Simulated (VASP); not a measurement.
# Yb3Y (Pm-3m) in VASP: a series of runs

Runs on Yb3Y. Level: PBEsol. Tasks: single point, relaxation of cell and atoms.

All numbers are computed with VASP 6.6.1; they aren't measurements. Logs are shortened: lines on timing, memory, paths and dates and some standing lists are left out, and cuts for length are marked.

**1. The cell of the first run**

The structure is cubic, space group Pm-3m (No. 221). Conventional cell: a = 5.003 Å, b = 5.003 Å, c = 5.003 Å, α = 90.00°, β = 90.00°, γ = 90.00°. Y (site symmetry m-3m) has 12 Yb at 3.54 Å within 4.6 Å. Within 4.6 Å of Yb (site symmetry 4/mmm) lie 4 Y at 3.54 Å and 8 Yb at 3.54 Å.

**2. Single point, PBEsol**

INCAR

```
PREC     = Accurate       # precision mode
ENCUT    = 520            # plane-wave cutoff, eV
EDIFF    = 1E-6           # SCF threshold, eV
ISMEAR   = 1              # smearing method
SIGMA    = 0.05           # smearing width, eV
LREAL    = F              # projectors in reciprocal space
LASPH    = T              # aspherical terms in the spheres
NELM     = 100            # most SCF steps
ALGO     = Normal         # electronic algorithm
ISIF     = 2              # what is computed and relaxed
LWAVE    = F              # write WAVECAR
LCHARG   = F              # write CHGCAR
GGA      = PS             # functional
NBANDS   = 50             # bands
```

KPOINTS

```
regular mesh
0
Gamma
  5 5 5
```

POSCAR

```
Yb3Y
1.0
    5.0029622845      0.0000000000      0.0000000000
    0.0000000000      5.0029622845      0.0000000000
    0.0000000000      0.0000000000      5.0029622845
Y Yb
1 3
Direct
    0.0000000000      0.0000000000      0.0000000000
    0.0000000000      0.5000000000      0.5000000000
    0.5000000000      0.0000000000      0.5000000000
    0.5000000000      0.5000000000      0.0000000000
```

Potentials or basis: VASP PAW PBE potentials, release 64 (Y_sv, Yb).

Run with:

```bash
$ cat potpaw_PBE.64/Y_sv/POTCAR potpaw_PBE.64/Yb/POTCAR > POTCAR
$ mpirun -np 1 vasp_std > vasp.out
```

OUTCAR:

```text
PREC = Accurate
   ENCUT = 520
   EDIFF = 1E-6
   ISMEAR = 1
   LREAL = F
   LASPH = T
   NELM = 100
   ISIF = 2
   GGA = PS

 ion  position               nearest neighbor table
   1  0.000  0.000  0.000-   2 3.54   3 3.54   4 3.54   2 3.54   3 3.54   2 3.54   4 3.54   2 3.54
                             3 3.54   4 3.54   3 3.54   4 3.54
   2  0.000  0.500  0.500-   1 3.54   3 3.54   4 3.54   1 3.54   4 3.54   1 3.54   3 3.54   1 3.54
                             3 3.54   4 3.54   4 3.54   3 3.54
   3  0.500  0.000  0.500-   1 3.54   2 3.54   4 3.54   1 3.54   4 3.54   2 3.54   4 3.54   4 3.54
                             1 3.54   2 3.54   1 3.54   2 3.54
   4  0.500  0.500  0.000-   1 3.54   2 3.54   3 3.54   2 3.54   3 3.54   1 3.54   3 3.54   3 3.54
                             1 3.54   2 3.54   2 3.54   1 3.54

  LATTYP: Found a simple cubic cell.
 ALAT       =     5.0029622845

  Lattice vectors:

 A1 = (   5.0029622845,   0.0000000000,   0.0000000000)
 A2 = (   0.0000000000,   5.0029622845,   0.0000000000)
 A3 = (   0.0000000000,   0.0000000000,   5.0029622845)

Analysis of symmetry for initial positions (statically):
=====================================================================
 Subroutine PRICEL returns:
 Original cell was already a primitive cell.

 Routine SETGRP: Setting up the symmetry group for a
 simple cubic supercell.

 Subroutine GETGRP returns: Found 48 space group operations
 (whereof 48 operations were pure point group operations)
 out of a pool of 48 trial point group operations.

The static configuration has the point symmetry O_h .

Analysis of symmetry for dynamics (positions and initial velocities):
=====================================================================
 Subroutine PRICEL returns:
 Original cell was already a primitive cell.

 Routine SETGRP: Setting up the symmetry group for a
 simple cubic supercell.

 Subroutine GETGRP returns: Found 48 space group operations
 (whereof 48 operations were pure point group operations)
 out of a pool of 48 trial point group operations.

The dynamic configuration has the point symmetry O_h .

 Subroutine INISYM returns: Found 48 space group operations
 (whereof 48 operations are pure point group operations),
 and found     1 'primitive' translations

----------------------------------------------------------------------------------------

                                     Primitive cell

  volume of cell :     125.2223

  direct lattice vectors                    reciprocal lattice vectors
     5.002962284  0.000000000  0.000000000     0.199881579  0.000000000  0.000000000
     0.000000000  5.002962284  0.000000000     0.000000000  0.199881579  0.000000000
     0.000000000  0.000000000  5.002962284     0.000000000  0.000000000  0.199881579

  length of vectors
     5.002962284  5.002962284  5.002962284     0.199881579  0.199881579  0.199881579

  position of ions in fractional coordinates (direct lattice)
     0.000000000  0.000000000  0.000000000
     0.000000000  0.500000000  0.500000000
     0.500000000  0.000000000  0.500000000
     0.500000000  0.500000000  0.000000000

  ion indices of the primitive-cell ions
   primitive index   ion index
                 1           1
                 2           2
                 3           3
                 4           4

----------------------------------------------------------------------------------------

 KPOINTS: regular mesh

Automatic generation of k-mesh.
 Grid dimensions read from file:
 generate k-points for:    5    5    5

 Generating k-lattice:

  Cartesian coordinates                     Fractional coordinates (reciprocal lattice)
     0.039976316  0.000000000  0.000000000     0.200000000  0.000000000  0.000000000
     0.000000000  0.039976316  0.000000000     0.000000000  0.200000000  0.000000000
     0.000000000  0.000000000  0.039976316     0.000000000  0.000000000  0.200000000

  Length of vectors
     0.039976316  0.039976316  0.039976316

  Shift w.r.t. Gamma in fractional coordinates (k-lattice)
     0.000000000  0.000000000  0.000000000

 Subroutine IBZKPT returns following result:
 ===========================================

 Found     10 irreducible k-points:

 Following reciprocal coordinates:
            Coordinates               Weight
  0.000000  0.000000  0.000000      1.000000
  0.200000  0.000000  0.000000      6.000000
  0.400000  0.000000  0.000000      6.000000
  0.200000  0.200000  0.000000     12.000000
  0.400000  0.200000  0.000000     24.000000
  0.400000  0.400000  0.000000     12.000000
  0.200000  0.200000  0.200000      8.000000
  0.400000  0.200000  0.200000     24.000000
  0.400000  0.400000  0.200000     24.000000
  0.400000  0.400000  0.400000      8.000000
   k-points           NKPTS =     10   k-points in BZ     NKDIM =     10   number of bands    NBANDS=     50
   number of dos      NEDOS =    301   number of ions     NIONS =      4
   total plane-waves  NPLWV =  64000
   dimension x,y,z NGX =    40 NGY =   40 NGZ =   40
   dimension x,y,z NGXF=    80 NGYF=   80 NGZF=   80
   ions per type =               1   3
   NGX,Y,Z   is equivalent  to a cutoff of  13.29, 13.29, 13.29 a.u.
   NGXF,Y,Z  is equivalent  to a cutoff of  26.58, 26.58, 26.58 a.u.
 SYSTEM =  unknown system
   PREC   = accura    normal or accurate (medium, high low for compatibility)
   ISTART =      0    job   : 0-new  1-cont  2-samecut
   ICHARG =      2    charge: 1-file 2-atom 10-const
   ISPIN  =      1    spin polarized calculation?
   LNONCOLLINEAR =      F non collinear calculations
   LSORBIT =      F    spin-orbit coupling
   LASPH  =      T    aspherical Exc in radial PAW
   ENCUT  =  520.0 eV  38.22 Ry    6.18 a.u.   9.30  9.30  9.30*2*pi/ulx,y,z
   NELM   =    100;   NELMIN=  2; NELMDL= -5     # of ELM steps
   EDIFF  = 0.1E-05   stopping-criterion for ELM
   LREAL  =      F    real-space projection
   EDIFFG = 0.1E-04   stopping-criterion for IOM
   NSW    =      0    number of steps for IOM
   IBRION =     -1    ionic relax: 0-MD 1-quasi-New 2-CG
   NFREE  =      0    steps in history (QN), initial steepest desc. (CG)
   ISIF   =      2    stress and relaxation
   ISYM   =      2    0-nonsym 1-usesym 2-fastsym
   POTIM  = 0.5000    time-step for ionic-motion
   TEBEG  =    0.0;   TEEND  =   0.0 temperature during run
   PSTRESS=    0.0 pullay stress
   NELECT =      83.0000    total number of electrons
   NUPDOWN=      -1.0000    fix difference up-down
   EMIN   =  10.00;   EMAX   =-10.00  energy-range for DOS
   EFERMI =   0.00;   METHOD = LEGACY
   ISMEAR =     1;   SIGMA  =   0.05  broadening in eV -4-tet -1-fermi 0-gaus
   EFERMI_NEDOS =   21; number of points for ismear=-14 and -15
   IALGO  =     38    algorithm
   IMIX   =      4    mixing-type and parameters
     AMIX     =   0.40;   BMIX     =  1.00
     AMIX_MAG =   1.60;   BMIX_MAG =  1.00
  volume/ion in A,a.u.               =      31.31       211.26
  Fermi-wavevector in a.u.,A,eV,Ry     =   1.427382  2.697361 27.720784  2.037420
  Thomas-Fermi vector in A             =   2.547558
   LORBIT       =      0    0 simple, 1 ext, 2 COOP (PROOUT), +10 PAW based schemes
   GGA     = PS    functional components
   LHFCALC =     F    Hartree Fock is set to
   AEXX    =    0.0000 exact exchange contribution
   IVDW    =     0    specifies the selected vdW correction
   LEPSILON=     F    determine dielectric tensor
   LRPA    =     F    only Hartree local field effects (RPA)
 non-spin polarized calculation
 Methfessel and Paxton  Order N= 1 SIGMA  =   0.05
  energy-cutoff  :      520.00
  volume of cell :      125.22
 maximum number of plane-waves:      3407
 NGX is ok and might be reduce to    40
   NGX = 19   NGY = 19   NGZ = 19

 number of electron      83.0000027 magnetization

 Free energy of the ion-electron system (eV)
  ---------------------------------------------------
  ext. energy  EPLUGINS =         0.00000000
  ---------------------------------------------------
  free energy    TOTEN  =       -18.43782778 eV

  energy without entropy =      -18.43491529  energy(sigma->0) =      -18.43685695

 E-fermi :   2.1880     XC(G=0): -10.0867

 val. band max:        2.1673147771   @ k =   0.4000   0.2000   0.2000
 cond. band min:       2.1947050212   @ k =   0.2000   0.2000   0.0000
 fundamental gap:      0.0273902441
 Fermi energy:         2.1880324233

 k-point     1 :       0.0000    0.0000    0.0000
  band No.  band energies     occupation
      1     -49.3982      2.00000
      2     -49.3668      2.00000
      3     -49.3668      2.00000
      4     -40.4952      2.00000
      5     -21.9012      2.00000
      6     -21.9012      2.00000
[... 42 lines left out ...]
     49       4.8282      0.00000
     50       4.8282      0.00000

 k-point     2 :       0.2000    0.0000    0.0000
  band No.  band energies     occupation
      1     -49.3955      2.00000
      2     -49.3694      2.00000
      3     -49.3668      2.00000
      4     -40.4952      2.00000
      5     -21.8787      2.00000
      6     -21.8787      2.00000
[... 42 lines left out ...]
     49       5.0532      0.00000
     50       5.0532      0.00000

 k-point     3 :       0.4000    0.0000    0.0000
  band No.  band energies     occupation
      1     -49.3894      2.00000
      2     -49.3755      2.00000
      3     -49.3667      2.00000
      4     -40.4952      2.00000
      5     -21.8296      2.00000
      6     -21.8296      2.00000
[... 42 lines left out ...]
     49       5.2187      0.00000
     50       5.6294      0.00000

 k-point     4 :       0.2000    0.2000    0.0000
  band No.  band energies     occupation
      1     -49.3931      2.00000
      2     -49.3704      2.00000
      3     -49.3682      2.00000
      4     -40.4952      2.00000
      5     -21.8822      2.00000
      6     -21.8563      2.00000
[... 42 lines left out ...]
     49       5.0470      0.00000
     50       5.1921      0.00000

 k-point     5 :       0.4000    0.2000    0.0000
  band No.  band energies     occupation
      1     -49.3873      2.00000
      2     -49.3755      2.00000
      3     -49.3687      2.00000
      4     -40.4951      2.00000
      5     -21.8507      2.00000
      6     -21.8067      2.00000
[... 42 lines left out ...]
     49       4.7725      0.00000
     50       5.6312      0.00000

 k-point     6 :       0.4000    0.4000    0.0000
  band No.  band energies     occupation
      1     -49.3823      2.00000
      2     -49.3762      2.00000
      3     -49.3731      2.00000
      4     -40.4951      2.00000
      5     -21.8618      2.00000
      6     -21.8264      2.00000
[... 42 lines left out ...]
     49       4.2318      0.00000
     50       5.0170      0.00000

 k-point     7 :       0.2000    0.2000    0.2000
  band No.  band energies     occupation
      1     -49.3909      2.00000
      2     -49.3704      2.00000
      3     -49.3704      2.00000
      4     -40.4951      2.00000
      5     -21.9033      2.00000
      6     -21.8131      2.00000
[... 42 lines left out ...]
     49       5.1298      0.00000
     50       5.1298      0.00000

 k-point     8 :       0.4000    0.2000    0.2000
  band No.  band energies     occupation
      1     -49.3856      2.00000
      2     -49.3756      2.00000
      3     -49.3703      2.00000
      4     -40.4951      2.00000
      5     -21.8964      2.00000
      6     -21.7967      2.00000
[... 42 lines left out ...]
     49       4.8511      0.00000
     50       5.2337      0.00000

 k-point     9 :       0.4000    0.4000    0.2000
  band No.  band energies     occupation
      1     -49.3814      2.00000
      2     -49.3762      2.00000
      3     -49.3739      2.00000
      4     -40.4950      2.00000
      5     -21.9251      2.00000
      6     -21.8435      2.00000
[... 42 lines left out ...]
     49       4.5574      0.00000
     50       4.8027      0.00000

 k-point    10 :       0.4000    0.4000    0.4000
  band No.  band energies     occupation
      1     -49.3791      2.00000
      2     -49.3761      2.00000
      3     -49.3761      2.00000
      4     -40.4949      2.00000
      5     -21.9848      2.00000
      6     -21.8636      2.00000
[... 42 lines left out ...]
     49       4.7212      0.00000
     50       4.7718      0.00000

------------------------ aborting loop because EDIFF is reached ----------------------------------------

  FORCE on cell =-STRESS in cart. coord.  units (eV):
  Direction    XX          YY          ZZ          XY          YZ          ZX
  --------------------------------------------------------------------------------------
  -------------------------------------------------------------------------------------
  Total        0.1243425      0.1243425      0.1243425      0.0000000      0.0000000      0.0000000
  in kB        1.5909210      1.5909210      1.5909210      0.0000000      0.0000000      0.0000000
  external PRESSURE =       1.5909210 kB  Pullay stress =       0.0000000 kB

 VOLUME and BASIS-vectors are now :
 -----------------------------------------------------------------------------
  energy-cutoff  :      520.00
  volume of cell :      125.22
      direct lattice vectors                 reciprocal lattice vectors
     5.002962284  0.000000000  0.000000000     0.199881579  0.000000000  0.000000000
     0.000000000  5.002962284  0.000000000     0.000000000  0.199881579  0.000000000
     0.000000000  0.000000000  5.002962284     0.000000000  0.000000000  0.199881579

 POSITION                                       TOTAL-FORCE (eV/Angst)
 -----------------------------------------------------------------------------------
      0.00000      0.00000      0.00000         0.000000      0.000000      0.000000
      0.00000      2.50148      2.50148         0.000000      0.000000      0.000000
      2.50148      0.00000      2.50148         0.000000      0.000000      0.000000
      2.50148      2.50148      0.00000         0.000000      0.000000      0.000000
 -----------------------------------------------------------------------------------
    total drift:                               -0.000000     -0.000000     -0.000000

  FREE ENERGIE OF THE ION-ELECTRON SYSTEM (eV)
  ---------------------------------------------------
  free  energy   TOTEN  =       -18.4378277831 eV

  energy  without entropy=      -18.4349152867  energy(sigma->0) =      -18.43685695
```

Run time: 4.4 min. Hardware: 1 thread of AMD EPYC 9R14 (Zen 4), shared host; peak memory 0.25 GiB.

Results:

- Free energy: -18.4378 eV
- Pressure: 0.2 GPa
- Band gap on the k mesh: zero (an odd number of electrons rules out a gap without spin polarisation)

Levels at points of the mesh, in eV from the Fermi level:
```tsv
k point	band 39	band 40	band 41	band 42	band 43	band 44
(0.00, 0.00, 0.00)	-0.38	-0.38	-0.38	-0.37	-0.37	-0.37
```

Caveat: the PAW data sets were made with another functional, which shifts forces and pressure a little; spin-orbit coupling is left out, which moves the levels of the heavy elements.

(Part 1 of 2 ends here.)

The gap in the log of VASP goes by the Fermi energy; the results here count the filled bands.